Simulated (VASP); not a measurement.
```yaml
crystal:
  lattice:
    - [1.82324, -3.15795, 0.00000]
    - [1.82324, 3.15795, 0.00000]
    - [0.00000, 0.00000, 5.48628]
  atoms:
    - { symbol: Mn, position: [0.00000, 0.00000, 0.50000], spin: 2.8 }
    - { symbol: Mn, position: [0.00000, 0.00000, 0.00000], spin: 2.8 }
    - { symbol: As, position: [0.33333, 0.66667, 0.25000], spin: -0.1 }
    - { symbol: As, position: [0.66667, 0.33333, 0.75000], spin: -0.1 }
```

Level of theory: PW91 GGA, VASP's PBE PAW potentials (set 64) (plane waves; VASP 6.6.1). Settings: 520 eV cut-off, 10×10×6 Γ-centred mesh, first-order Methfessel-Paxton smearing of 0.10 eV, potentials Mn_pv As.

Task: Predict the cell moment, energy per atom (σ→0), band gap (on the k-mesh) with the smallest direct gap where there is one.

Result: 
* **band gap (on the k-mesh)**: none (metal, semimetal or under 0.01 eV)
* **cell moment**: 5.34 μB
* **energy per atom (σ→0)**: -7.012 eV/atom

Task: Give the moment on each site (PAW-sphere projection).

Result: 
```tsv
site	moment (μB)
Mn1	2.71
Mn2	2.71
As3	-0.10
As4	-0.10
```

The absolute energy has meaning only against runs of the same code, potentials and settings.

The compound is MnAs in the NiAs type structure. It was relaxed first, which changed the volume by -8 %.
